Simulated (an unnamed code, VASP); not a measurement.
## Au (Au wire along [111], 7 atoms a period) in two plane-wave programs

One calculation is typed for both programs; each brings its own data sets. How far apart do they land? Of the first pair: The structure shown is the start of the unnamed-code relaxation below; VASP solves that cell, so the two are compared at the walk's first step.

Main program and level: unnamed code; plane waves, with VASP 6.6.1 beside it; PBE.

### 1. The structure

The cell holds 7 atoms: 7 Au. Cell: a = 9.742 Å, b = 10.197 Å, c = 7.205 Å, α = 90.0°, β = 90.0°, γ = 90.0°. Vacuum lies along a and b. The structure's axis is c.

### 2. The unnamed code: relaxation, PBE

The unnamed code runs on its PAW soft_1 files.

The two programs are compared at the cell with which this relaxation starts, whose forces are those of its first step.

File input.yaml:

```yaml
crystal:
  lattice:
    - [9.742, 0.0, 0.0]
    - [0.0, 10.197, 0.0]
    - [0.0, 0.0, 7.2053313595]
  atoms:
    - { symbol: Au, position: [0.499977633, 0.49998165, 0.0] }
    - { symbol: Au, position: [0.349004311, 0.416706526, 0.333333333] }
    - { symbol: Au, position: [0.499977633, 0.666531899, 0.333333333] }
    - { symbol: Au, position: [0.650950956, 0.416706526, 0.333333333] }
    - { symbol: Au, position: [0.349004311, 0.583256775, 0.666666667] }
    - { symbol: Au, position: [0.499977633, 0.333431401, 0.666666667] }
    - { symbol: Au, position: [0.650950956, 0.583256775, 0.666666667] }
kpoints:
  mp_grid: { grid: [1, 1, 12] }
scf:
  occupations: { method: fermi_dirac, width: 0.05 }
hamiltonian:
  xc: pbe
  pseudopotentials: { kind: paw, paw: { folder: soft_1 } }
relax:
  cell: { fix: [a, b, alpha, beta, gamma] }
  max_steps: 45
  f_tol: 0.03
```

Launch:

```
$ dft run input.yaml --threads 4 --pin off --max-ram 16384MiB --backend cpu --events-out ev --progress --plain --runs-dir out
```

Numbers of over 12 decimals in the logs are rounded to 6 here.

Log:

```text
Engine: dft, x86_64-unknown-linux-gnu
Pseudopotentials: kind: paw
Pseudopotential: Au, paw, valence charge 19, recommended cutoff 420 eV (normal), soft_1/Au.paw
Functional definition: PBE
  parameter kappa = 0.804
  parameter beta = 0.066725
  exchange = pbe_x(kappa = kappa, mu = beta*pi^2/3)
  correlation = pbe_c(beta = beta)
Crystal: 7 atoms, lattice volume = 715.772 Å³
Basis set: ecut = 420 eV, 14003 PW (Γ), exchange–correlation on 144×144×100 points (8 copies of the dense FFT grid, shifted against one another)
Bands: 80, of which v1, the nominal top of the filled ones, is band 67 counted from 1 (66 counted from 0)
Symmetry: 4 space group operations
Space group: P2/m (ITA 10), of the structure as read, at distance tolerance 8.9e-5 Å
k-points: 7 of 12
Non-local potential: Au, projectors of the file, l = 0: 3, l = 1: 2, l = 2: 2, l = 3: 1
PAW form: soft (Blöchl's): semilocal exchange-correlation on the pseudo side does not see the compensation charge
PAW one-centre angular grid: Au, 590 points (default); XC on 64 Gauss nodes
Initial density: superposition of atomic densities (neutral atoms: chi_scale 0, normalization atom)
Initial wavefunctions: pseudopotential atomic-orbital guess
Functional: x = pbe(κ = 0.804, μ = 0.219515), c = pbe(β = 0.066725)
iter 1 solved again at ethr=2.43e-3 eV; its pass at ethr=3.10e-3 eV (dr2=3.24e0 eV) is discarded
SCF iter   1: F=—  HF=-92051.539950 eV  |F-HF|=—  |Δ(HF+E_count)|=         —  Δρ=1.85e-2  dr2=3.41e0  ethr=2.43e-3  ⟨swp⟩=1.7  Hψ=2959  notcnv=0
preconditioner: auto → LDOS  [metal: Δε(μ)=0.101 eV  Ē_g=5.944 eV  σ=0.050 eV  W_gap=0.46  n_scr=108 (ndim 8)  ℏωp=12.2 eV  f_vac=0.689  D(μ)=6.26/eV (n_scr^D=28)  β→1.0]
SCF iter   2: F=—  HF=-92051.625253 eV  |F-HF|=—  |Δ(HF+E_count)|=   8.53e-2  Δρ=1.81e-2  dr2=3.42e0  ethr=2.43e-3  ⟨swp⟩=3.6  Hψ=1168  notcnv=0
SCF iter   3: F=—  HF=-92050.635335 eV  |F-HF|=—  |Δ(HF+E_count)|=   9.90e-1  Δρ=2.45e-3  dr2=5.67e-2  ethr=2.43e-3  ⟨swp⟩=2.1  Hψ=977  notcnv=0  defer=32
SCF iter   4: F=—  HF=-92050.638447 eV  |F-HF|=—  |Δ(HF+E_count)|=   3.11e-3  Δρ=1.28e-3  dr2=2.27e-2  ethr=4.26e-5  ⟨swp⟩=2.0  Hψ=976  notcnv=0  defer=32
SCF iter   5: F=—  HF=-92050.635944 eV  |F-HF|=—  |Δ(HF+E_count)|=   2.50e-3  Δρ=3.77e-4  dr2=1.28e-3  ethr=1.70e-5  ⟨swp⟩=2.0  Hψ=856  notcnv=0  defer=32
SCF iter   6: F=—  HF=-92050.636532 eV  |F-HF|=—  |Δ(HF+E_count)|=   5.88e-4  Δρ=8.81e-5  dr2=8.34e-5  ethr=9.65e-7  ⟨swp⟩=2.0  Hψ=838  notcnv=0  defer=32
SCF iter   7: F=—  HF=-92050.636465 eV  |F-HF|=—  |Δ(HF+E_count)|=   6.70e-5  Δρ=2.49e-5  dr2=7.10e-6  ethr=6.27e-8  ⟨swp⟩=2.1  Hψ=799  notcnv=0  defer=32
SCF iter   8: F=—  HF=-92050.636470 eV  |F-HF|=—  |Δ(HF+E_count)|=   5.25e-6  Δρ=1.48e-5  dr2=2.94e-6  ethr=5.33e-9  ⟨swp⟩=2.0  Hψ=804  notcnv=0  defer=32
SCF iter   9: F=-92050.636470 eV  HF=-92050.636470 eV  |F-HF|=4.34e-8  |Δ(HF+E_count)|=   5.70e-7  Δρ=3.73e-6  dr2=9.53e-8  ethr=7.52e-11  ⟨swp⟩=3.0  Hψ=2272  notcnv=0
SCF 1 converged in 9 iterations: F = -92050.636470 eV  dr2 = 9.53e-8
  greatest PAW one-centre occupation: 1.000 electrons in one spin orbital (limit 2), on the Au atom at site 0 (counted from 0), in its partial waves of l = 0
relax step   1: F+E_penalty+E_count = -92050.63646960 eV  Δ(F+E_penalty+E_count) = +0.000e0 eV  max|allowed force component| = 1.002e0 eV/Å  Δτ_max = 0.0000 Å  P = -1.689 GPa  Ω = 715.772 Å³  fix = [a, b, alpha, beta, gamma]  reactions: a -1.063, b -1.096 GPa; alpha -0.006 GPa/rad  (9 SCF iters, dr2 threshold 1.00e-7 eV, accepted)
[...]
relax step   4: F+E_penalty+E_count = -92051.51825035 eV  Δ(F+E_penalty+E_count) = -9.082e-2 eV  max|allowed force component| = 6.069e-2 eV/Å  Δτ_max = 0.0503 Å  P = +0.012 GPa  Ω = 637.513 Å³  energy of the carried Pulay correction = +5.036e-3 eV  fix = [a, b, alpha, beta, gamma]  reactions: a +0.118, b +0.062 GPa; alpha -0.006 GPa/rad  (7 SCF iters, dr2 threshold 7.00e-7 eV, accepted)
[...]
relax step   5: F+E_penalty+E_count = -92051.52574144 eV  Δ(F+E_penalty+E_count) = -7.491e-3 eV  max|allowed force component| = 1.809e-2 eV/Å  Δτ_max = 0.0298 Å  P = +0.022 GPa  Ω = 627.131 Å³  energy of the carried Pulay correction = +5.783e-3 eV  fix = [a, b, alpha, beta, gamma]  reactions: a +0.092, b +0.033 GPa; alpha -0.005 GPa/rad  (6 SCF iters, dr2 threshold 2.30e-7 eV, accepted)
[...]
relax step   6: F+E_penalty+E_count = -92051.52609325 eV  Δ(F+E_penalty+E_count) = -3.518e-4 eV  max|allowed force component| = 2.464e-3 eV/Å  Δτ_max = 0.0024 Å  P = +0.057 GPa  Ω = 625.413 Å³  energy of the carried Pulay correction = +5.908e-3 eV  fix = [a, b, alpha, beta, gamma]  reactions: a +0.114, b +0.056 GPa; alpha -0.005 GPa/rad  (6 SCF iters, dr2 threshold 8.58e-9 eV, accepted)
[...]
relax step   7: F+E_penalty+E_count = -92051.52149444 eV  Δ(F+E_penalty+E_count) = +4.599e-3 eV  max|allowed force component| = 2.912e-3 eV/Å  Δτ_max = 0.0000 Å  P = +0.054 GPa  Ω = 625.413 Å³  fix = [a, b, alpha, beta, gamma]  reactions: a +0.112, b +0.054 GPa; alpha -0.005 GPa/rad  stress off target by 4.96e-3 GPa on what of the cell is left free  SCF on the basis re-selected at this cell (its energy is not comparable with the rows above)  (7 SCF iters)
basis re-selected at this cell: Δ(F+E_penalty+E_count) = +4.599e-3 eV, ΔP = -0.003 GPa vs the last step (what re-selecting the basis moved, of the pressure what is left beyond the Pulay correction that the steps carried, after the strain that the cell walked since its last selection, with what the two solves' SCF thresholds leave and, on support functions, any second-order correction that the steps lacked; it is no measure of the basis error at this ecutwfc). The dense FFT grid was sized anew with the basis: this SCF ran on 72×72×45 points, the steps before it on 72×72×50, so part of this shift can come from that change (see relax.cell in the input reference). [rest of the remark cut]
SCF converged after 7 iterations
Free energy (F): -92051.521494 eV
Harris-Foulkes:  -92051.521494 eV  (|F-HF|=4.37e-11)
Internal energy: -92051.482534 eV  (E = F + TS)
E sigma→0 (E₀):  -92051.502014 eV
Entropy (-TS):   -0.038960 eV (-5.566 meV/atom)
Fermi energy:    -0.515015 eV
--- Per-component energies (eV) ---
  E_band       = -4070.143447
  E_kinetic    = 4050.148492
  E_local      = -52867.274575  (includes V_loc(G=0)·N_el)
  E_nonlocal   = 690.492434
  E_hartree    = 24329.024080
  E_xc         = -1496.784495
  E_vxc        = -1814.881458  (∫ρ·V_xc dr)
  E_paw        = -68128.282702  (= ΣΔE_a)
  E_vpaw       = -2786.688264  (= ΣTr[D̂ρ^β])
  E_aug_tail   = 0.011219  (compensation charges beyond the density's cutoff)
  E_ewald      = 1371.183013
  E_smearing   = -0.038960  (= −TS)
  E_closure    = 0.000000  (closes the sum)
  Σ components = -92051.521494   (vs F -92051.521494, Δ=0.00e0)
--- Forces (eV/Å), atoms counted from 1 ---
  atom   1  Au     0.00000000     0.00000000     0.00000000
  atom   2  Au    -0.00114680    -0.00004218    -0.00286460
  atom   3  Au     0.00000000     0.00123274    -0.00291250
  atom   4  Au     0.00114680    -0.00004218    -0.00286460
  atom   5  Au    -0.00114680     0.00004218     0.00286460
  atom   6  Au     0.00000000    -0.00123274     0.00291250
  atom   7  Au     0.00114680     0.00004218     0.00286460
  max |Σ_I F_I| component: 1.73e-18 eV/Å
--- Stress (GPa, compression-positive) ---
        0.112275       0.000000       0.000000
        0.000000       0.054330       0.005253
        0.000000       0.005253      -0.004965
  P = ⅓ Tr σ = 0.0539 GPa (0.539 kbar)
--- Relaxed structure (6 steps of the walk, 6 accepted, 1 SCFs on fresh bases) ---
  F+E_penalty+E_count = -92051.52149444 eV   max|allowed force component| = 2.912e-3 eV/Å   (the final SCF, on the basis selected at the relaxed cell)
  cell:  # Å, volume = 625.4125 Å³
    - [9.742, 0.0, 0.0]
    - [0.0, 10.197, 0]
    - [0.0, 0, 6.295729]
  atoms:
    - { symbol: Au, position: [0.499978, 0.499982, 1.2467697848928625e-19] }
    - { symbol: Au, position: [0.347398, 0.415148, 0.332460] }
    - { symbol: Au, position: [0.499978, 0.668970, 0.331483] }
    - { symbol: Au, position: [0.652557, 0.415148, 0.332460] }
    - { symbol: Au, position: [0.347398, 0.584815, 0.667540] }
    - { symbol: Au, position: [0.499978, 0.330994, 0.668517] }
    - { symbol: Au, position: [0.652557, 0.584815, 0.667540] }
```

The job ended after 28 s (4 threads of Intel Xeon Platinum 8488C (Sapphire Rapids), shared host; peak memory 1.5 GiB).

### 3. VASP: single point, PBE, start cell, pair 1

The same cell, functional, mesh and smearing now go to VASP, with its own data sets.

Lines of VASP's logs that name or quote its potential files are left out.

File INCAR:

```
SYSTEM = Au
PREC = Accurate
ENCUT = 400
EDIFF = 1E-06
NELM = 120
ISMEAR = -1
SIGMA = 0.05
LREAL = .FALSE.
ALGO = Normal
GGA = PE
NBANDS = 47
LASPH = .TRUE.
LORBIT = 11
LWAVE = .FALSE.
LCHARG = .FALSE.
ISIF = 2
GGA_COMPAT = .FALSE.
KPAR = 2
```

File POSCAR:

```
Au
1.0
    9.7420000000      0.0000000000      0.0000000000
    0.0000000000     10.1970000000      0.0000000000
    0.0000000000      0.0000000000      7.2053310000
Au
7
Direct
    0.4999776227      0.4999816613      0.0000000000
    0.3490043112      0.4167064823      0.3333333333
    0.4999776227      0.6665319212      0.3333333333
    0.6509509341      0.4167064823      0.3333333333
    0.3490043112      0.5832567422      0.6666666667
    0.4999776227      0.3334314014      0.6666666667
    0.6509509341      0.5832567422      0.6666666667
```

File KPOINTS:

```
Automatic mesh
0
Gamma
1 1 12
0 0 0
```

Potentials, in the order of the species: Au (PBE family, release 64).

Launch:

```
$ mpirun -np 2 vasp_std
```

Log:

```text
[banner, memory and clock lines left out]
running    2 mpi-ranks, on    1 nodes
 distrk:  each k-point on    1 cores,    2 groups
 distr:  one band on    1 cores,    1 groups

 POSCAR found type information on POSCAR Au
 POSCAR found :  1 types and       7 ions
 LDA part: xc-table for (Slater+PW92), standard interpolation
 POSCAR, INCAR and KPOINTS ok, starting setup
 FFT: planning ... GRIDC
 FFT: planning ... GRID_SOFT
 FFT: planning ... GRID
 WAVECAR not read
 entering main loop
       N       E                     dE             d eps       ncg     rms          rms(c)
DAV:   1     0.483800500078E+03    0.48380E+03   -0.23480E+04   658   0.101E+03
DAV:   2     0.415566138481E+02   -0.44224E+03   -0.40779E+03   916   0.194E+02
DAV:   3    -0.142010337878E+02   -0.55758E+02   -0.52007E+02   806   0.690E+01
DAV:   4    -0.156470805369E+02   -0.14460E+01   -0.14406E+01   712   0.114E+01
DAV:   5    -0.156868134227E+02   -0.39733E-01   -0.39670E-01   831   0.199E+00    0.947E+00
DAV:   6    -0.147912728225E+02    0.89554E+00   -0.34313E+00   700   0.936E+00    0.684E+00
DAV:   7    -0.147526214964E+02    0.38651E-01   -0.24205E-01   665   0.305E+00    0.377E+00
DAV:   8    -0.147489245929E+02    0.36969E-02   -0.28880E-02   700   0.133E+00    0.618E-01
DAV:   9    -0.147483881679E+02    0.53642E-03   -0.35217E-03   735   0.485E-01    0.107E-01
DAV:  10    -0.147485910389E+02   -0.20287E-03   -0.92944E-04   693   0.171E-01    0.388E-02
DAV:  11    -0.147486788861E+02   -0.87847E-04   -0.23449E-04   665   0.118E-01    0.315E-02
DAV:  12    -0.147487849751E+02   -0.10609E-03   -0.85281E-05   682   0.447E-02    0.114E-02
DAV:  13    -0.147488600101E+02   -0.75035E-04   -0.21806E-05   686   0.169E-02    0.753E-03
DAV:  14    -0.147489003377E+02   -0.40328E-04   -0.89083E-06   679   0.122E-02    0.300E-03
DAV:  15    -0.147489324791E+02   -0.32141E-04   -0.20447E-06   434   0.478E-03    0.191E-03
DAV:  16    -0.147489589330E+02   -0.26454E-04   -0.20703E-06   481   0.309E-03    0.106E-03
DAV:  17    -0.147489650531E+02   -0.61202E-05   -0.40280E-07   448   0.169E-03    0.427E-04
DAV:  18    -0.147489669429E+02   -0.18898E-05   -0.28681E-07   433   0.124E-03    0.191E-04
DAV:  19    -0.147489669819E+02   -0.39004E-07   -0.29837E-08   441   0.479E-04
   1 F= -.14748967E+02 E0= -.14720396E+02  d E =-.571419E-01
```

[end of part 1 of 2]

[Lines on the potential files, build, host, timing and source positions are cut from VASP's logs without a mark.]

[Logs are printed without paths, hosts, clocks, repeated set-up lines and the standing remarks that a program may print on its own settings, such as how far it seeks lower states.]

[Hosts, paths, dates, database ids (printed as entryN), source tags and the programs' standing remarks are cut or masked in the printed files.]

[VASP runs that did not converge can be left out without a line of their own.]
